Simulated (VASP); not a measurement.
VASP 6 on Pt, 36 atoms, PBE, 400 eV, 3×3×1 Γ-centred mesh, vasp_std. Each run had one machine to itself; times are medians of up to 3 turns, which differed by up to 2 %. Differences under about 10 % mean little, and other builds and machines will differ.

INCAR of the first run: PREC = Normal; ENCUT = 400; EDIFF = 1E-12; NELM = 9; ALGO = Normal; LREAL = Auto; LASPH = .TRUE.; ISMEAR = 1; SIGMA = 0.1; GGA = PE; LMAXMIX = 6; LWAVE = .FALSE.; LCHARG = .FALSE.; ISYM = 0; NELMIN = 9; NCORE = 1

| run | seconds an electronic step (mean of the last four of 9) |
|---|---|
| 48 ranks, NCORE = 1 | 2.1 |
| 48 ranks, NCORE = 2 | 1.2 |
| 48 ranks, NCORE = 4 | 0.94 |
| 48 ranks, NCORE = 8 | 0.86 |
| 48 ranks, NCORE = 16 | 0.87 |
| 48 ranks, NCORE = 24 | 0.95 |

On 48 cores the runs span a factor of 2.4.

Runs that failed, blew up or ran out of time are left out.

The cell is a thin slab with vacuum, built from a generated structure.
